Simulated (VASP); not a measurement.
# AgBRh3 (Pm-3m) in VASP: relaxation of cell and atoms with PBEsol

Aim: the relaxation of cell and atoms of AgBRh3 with PBEsol.

Everything below comes from runs of VASP 6.6.1. Logs are shortened: lines on timing, memory, paths and dates and some standing lists are left out, and cuts for length are marked.

## (1) The cell of the first run

Symmetry: Pm-3m, No. 221, cubic system. The conventional cell has a = 4.060 Å, b = 4.060 Å, c = 4.060 Å, α = 90.00°, β = 90.00°, γ = 90.00°. Within 3.8 Å of Ag (site symmetry m-3m) lie 12 Rh at 2.87 Å and 8 B at 3.52 Å. Within 2.7 Å of B (site symmetry m-3m) lie 6 Rh at 2.03 Å. Within 2.7 Å of Rh (site symmetry 4/mmm) lie 2 B at 2.03 Å.

## (2) Relaxation of cell and atoms, PBEsol

INCAR reads:

```
PREC = Accurate ; ENCUT = 500
EDIFF = 1E-7 ; ISMEAR = 0
SIGMA = 0.05 ; LREAL = F
LASPH = T ; NELM = 120
ALGO = Normal ; ISIF = 3
LWAVE = F ; LCHARG = F
GGA = PS ; IBRION = 2
NSW = 80 ; EDIFFG = -0.02
GGA_COMPAT = F ; NELMIN = 4
```

KPOINTS reads:

```
regular mesh
0
Gamma
  4 4 4
```

POSCAR reads:

```
AgBRh3
1.0
    4.0603144744      0.0000000000      0.0000000000
    0.0000000000      4.0603144744      0.0000000000
    0.0000000000      0.0000000000      4.0603144744
Ag B Rh
1 1 3
Direct
    0.0000000000      0.0000000000      0.0000000000
    0.5000000000      0.5000000000      0.5000000000
    0.5000000000      0.5000000000      0.0000000000
    0.0000000000      0.5000000000      0.5000000000
    0.5000000000      0.0000000000      0.5000000000
```

Potentials or basis: VASP PAW PBE potentials, release 64 (Ag, B, Rh_pv).

Run with:

```console
$ cat potpaw_PBE.64/Ag/POTCAR potpaw_PBE.64/B/POTCAR potpaw_PBE.64/Rh_pv/POTCAR > POTCAR
$ mpirun -np 1 vasp_std > vasp.out
```

OUTCAR:

```text
PREC = Accurate
   ENCUT = 500
   EDIFF = 1E-7
   ISMEAR = 0
   LREAL = F
   LASPH = T
   NELM = 120
   ISIF = 3
   GGA = PS
   IBRION = 2
   NSW = 80
   EDIFFG = -0.02
   NELMIN = 4

 ion  position               nearest neighbor table
   1  0.000  0.000  0.000-   3 2.87   4 2.87   5 2.87   4 2.87   5 2.87   3 2.87   4 2.87   4 2.87
                             3 2.87   5 2.87   5 2.87   3 2.87
   2  0.500  0.500  0.500-   3 2.03   4 2.03   5 2.03   3 2.03   5 2.03   4 2.03
   3  0.500  0.500  0.000-   2 2.03   2 2.03   4 2.87   5 2.87   1 2.87   4 2.87   5 2.87   1 2.87
                             5 2.87   5 2.87   1 2.87   4 2.87   4 2.87   1 2.87
   4  0.000  0.500  0.500-   2 2.03   2 2.03   3 2.87   5 2.87   1 2.87   3 2.87   1 2.87   5 2.87
                             1 2.87   1 2.87   3 2.87   5 2.87   3 2.87   5 2.87
   5  0.500  0.000  0.500-   2 2.03   2 2.03   3 2.87   4 2.87   1 2.87   3 2.87   1 2.87   3 2.87
                             4 2.87   3 2.87   1 2.87   4 2.87   1 2.87   4 2.87

  LATTYP: Found a simple cubic cell.
 ALAT       =     4.0603144744

  Lattice vectors:

 A1 = (   4.0603144744,   0.0000000000,   0.0000000000)
 A2 = (   0.0000000000,   4.0603144744,   0.0000000000)
 A3 = (   0.0000000000,   0.0000000000,   4.0603144744)

Analysis of symmetry for initial positions (statically):
=====================================================================
 Subroutine PRICEL returns:
 Original cell was already a primitive cell.

 Routine SETGRP: Setting up the symmetry group for a
 simple cubic supercell.

 Subroutine GETGRP returns: Found 48 space group operations
 (whereof 48 operations were pure point group operations)
 out of a pool of 48 trial point group operations.

The static configuration has the point symmetry O_h .

Analysis of symmetry for dynamics (positions and initial velocities):
=====================================================================
 Subroutine PRICEL returns:
 Original cell was already a primitive cell.

 Routine SETGRP: Setting up the symmetry group for a
 simple cubic supercell.

 Subroutine GETGRP returns: Found 48 space group operations
 (whereof 48 operations were pure point group operations)
 out of a pool of 48 trial point group operations.

The dynamic configuration has the point symmetry O_h .

 Subroutine INISYM returns: Found 48 space group operations
 (whereof 48 operations are pure point group operations),
 and found     1 'primitive' translations

----------------------------------------------------------------------------------------

                                     Primitive cell

  volume of cell :      66.9390
[... 73 lines left out ...]
   ICHARG =      2    charge: 1-file 2-atom 10-const
   ISPIN  =      1    spin polarized calculation?
   LNONCOLLINEAR =      F non collinear calculations
   LSORBIT =      F    spin-orbit coupling
   LASPH  =      T    aspherical Exc in radial PAW
   ENCUT  =  500.0 eV  36.75 Ry    6.06 a.u.   7.40  7.40  7.40*2*pi/ulx,y,z
   NELM   =    120;   NELMIN=  4; NELMDL= -5     # of ELM steps
   EDIFF  = 0.1E-06   stopping-criterion for ELM
   LREAL  =      F    real-space projection
   EDIFFG = -.2E-01   stopping-criterion for IOM
   NSW    =     80    number of steps for IOM
   IBRION =      2    ionic relax: 0-MD 1-quasi-New 2-CG
   NFREE  =      1    steps in history (QN), initial steepest desc. (CG)
   ISIF   =      3    stress and relaxation
   ISYM   =      2    0-nonsym 1-usesym 2-fastsym
   POTIM  = 0.5000    time-step for ionic-motion
   TEBEG  =    0.0;   TEEND  =   0.0 temperature during run
   PSTRESS=    0.0 pullay stress
   NELECT =      59.0000    total number of electrons
   NUPDOWN=      -1.0000    fix difference up-down
   EMIN   =  10.00;   EMAX   =-10.00  energy-range for DOS
   EFERMI =   0.00;   METHOD = LEGACY
   ISMEAR =     0;   SIGMA  =   0.05  broadening in eV -4-tet -1-fermi 0-gaus
   EFERMI_NEDOS =   21; number of points for ismear=-14 and -15
   IALGO  =     38    algorithm
   IMIX   =      4    mixing-type and parameters
     AMIX     =   0.40;   BMIX     =  1.00
     AMIX_MAG =   1.60;   BMIX_MAG =  1.00
  volume/ion in A,a.u.               =      13.39        90.35
  Fermi-wavevector in a.u.,A,eV,Ry     =   1.569637  2.966183 33.521484  2.463760
  Thomas-Fermi vector in A             =   2.671490
   LORBIT       =      0    0 simple, 1 ext, 2 COOP (PROOUT), +10 PAW based schemes
   GGA     = PS    functional components
   LHFCALC =     F    Hartree Fock is set to
   AEXX    =    0.0000 exact exchange contribution
   IVDW    =     0    specifies the selected vdW correction
   LEPSILON=     F    determine dielectric tensor
   LRPA    =     F    only Hartree local field effects (RPA)
 conjugate gradient relaxation of ions
 non-spin polarized calculation
 Gauss-broadening in eV      SIGMA  =   0.05
  energy-cutoff  :      500.00
  volume of cell :       66.94
 maximum number of plane-waves:      1743
 NGX is ok and might be reduce to    30
   NGX = 15   NGY = 15   NGZ = 15

--------------------------------------- Ionic step        1  -------------------------------------------

 number of electron      59.0000036 magnetization

 Free energy of the ion-electron system (eV)
  ---------------------------------------------------
  ext. energy  EPLUGINS =         0.00000000
  ---------------------------------------------------
  free energy    TOTEN  =       -34.29395900 eV

  energy without entropy =      -34.27811649  energy(sigma->0) =      -34.28603774

------------------------ aborting loop because EDIFF is reached ----------------------------------------

  FORCE on cell =-STRESS in cart. coord.  units (eV):
  Direction    XX          YY          ZZ          XY          YZ          ZX
  --------------------------------------------------------------------------------------
  -------------------------------------------------------------------------------------
  Total        0.1671277      0.1671277      0.1671277      0.0000000      0.0000000     -0.0000000
  in kB        4.0001845      4.0001845      4.0001845      0.0000000      0.0000000     -0.0000000
  external PRESSURE =       4.0001845 kB  Pullay stress =       0.0000000 kB
[... 65 lines left out ...]
--------------------------------------- Ionic step        3  -------------------------------------------

 number of electron      59.0000038 magnetization

 Free energy of the ion-electron system (eV)
  ---------------------------------------------------
  ext. energy  EPLUGINS =         0.00000000
  ---------------------------------------------------
  free energy    TOTEN  =       -34.29411557 eV

  energy without entropy =      -34.27822471  energy(sigma->0) =      -34.28617014

 E-fermi :   9.2558     XC(G=0): -13.2973

 val. band max:        9.2483622482   @ k =   0.5000   0.2500   0.2500
 cond. band min:       9.2568613583   @ k =   0.2500   0.2500   0.0000
 fundamental gap:      0.0084991101
 Fermi energy:         9.2558189667

 k-point     1 :       0.0000    0.0000    0.0000
  band No.  band energies     occupation
      1     -37.1829      2.00000
      2     -37.1829      2.00000
      3     -37.1829      2.00000
      4     -36.5666      2.00000
      5     -36.5666      2.00000
      6     -36.5666      2.00000
[... 401 lines left out ...]
  FREE ENERGIE OF THE ION-ELECTRON SYSTEM (eV)
  ---------------------------------------------------
  free  energy   TOTEN  =       -34.2941155685 eV

  energy  without entropy=      -34.2782247053  energy(sigma->0) =      -34.28617014

 reached required accuracy - stopping structural energy minimisation
```

OSZICAR:

```text
N       E                     dE             d eps       ncg     rms          rms(c)
DAV:   1     0.654960284396E+03    0.65496E+03   -0.34457E+04   748   0.177E+03
DAV:   2    -0.127596295182E+02   -0.66772E+03   -0.65438E+03   737   0.533E+02
DAV:   3    -0.382869080867E+02   -0.25527E+02   -0.24331E+02   771   0.106E+02
[... 28 lines left out ...]
DAV:   4    -0.342941192727E+02    0.16071E-03   -0.65341E-04   742   0.253E-01    0.714E-02
DAV:   5    -0.342941082021E+02    0.11071E-04   -0.77264E-05   817   0.499E-02    0.341E-02
DAV:   6    -0.342941137034E+02   -0.55012E-05   -0.97190E-06   712   0.196E-02    0.864E-03
DAV:   7    -0.342941155473E+02   -0.18439E-05   -0.15936E-06   754   0.885E-03    0.198E-03
DAV:   8    -0.342941155685E+02   -0.21234E-07   -0.55886E-08   373   0.184E-03
   3 F= -.34294116E+02 E0= -.34286170E+02  d E =-.156569E-03
```

CONTCAR:

```text
AgBRh3
   1.00000000000000
     4.0628356984525285    0.0000000000000000   -0.0000000000000000
     0.0000000000000000    4.0628356984525285    0.0000000000000000
    -0.0000000000000000    0.0000000000000000    4.0628356984525285
  Ag              B               Rh
     1     1     3
Direct
     0.0000000000000000    0.0000000000000000    0.0000000000000000
     0.5000000000000000    0.5000000000000000    0.5000000000000000
     0.5000000000000000    0.5000000000000000    0.0000000000000000
     0.0000000000000000    0.5000000000000000    0.5000000000000000
     0.5000000000000000    0.0000000000000000    0.5000000000000000

  0.00000000E+00  0.00000000E+00  0.00000000E+00
  0.00000000E+00  0.00000000E+00  0.00000000E+00
  0.00000000E+00  0.00000000E+00  0.00000000E+00
  0.00000000E+00  0.00000000E+00  0.00000000E+00
  0.00000000E+00  0.00000000E+00  0.00000000E+00
```

It took 55 s on 1 thread of Intel Xeon 8481C, shared host; peak memory 0.18 GiB.

What came out:

* Free energy: -34.2941 eV
* Relaxed volume: 13.41 Å³/atom
* Relaxed cell: a = 4.063 Å, b = 4.063 Å, c = 4.063 Å, α = 90.00°, β = 90.00°, γ = 90.00°
* Space group after relaxing (to 0.1 Å): Pm-3m (No. 221)
* Energy gained by relaxing: 0.0 meV/atom
* Ionic steps: 3
* Pressure after relaxing: 0.0 GPa
* Band gap on the k mesh: zero (an odd number of electrons rules out a gap without spin polarisation)

The path:
```tsv
step	energy change (eV)	largest force (eV/Å)	pressure (GPa)	volume (Å³)
1	0.0000	0.0000	0.40	66.94
2	0.0002	0.0000	-0.63	67.26
3	-0.0002	0.0000	0.00	67.06
```

Final structure:
```
CELL_PARAMETERS angstrom
4.06284 0.00000 0.00000
0.00000 4.06284 0.00000
0.00000 0.00000 4.06284
ATOMIC_POSITIONS crystal
Ag 0.00000 0.00000 0.00000
B 0.50000 0.50000 0.50000
Rh 0.50000 0.50000 0.00000
Rh 0.00000 0.50000 0.50000
Rh 0.50000 0.00000 0.50000
```

Caveat: the k points lie up to 0.39 Å⁻¹ apart in the final cell, too coarse for converged energies and pressures of a metal; the PAW data sets were made with another functional, which shifts forces and pressure a little.
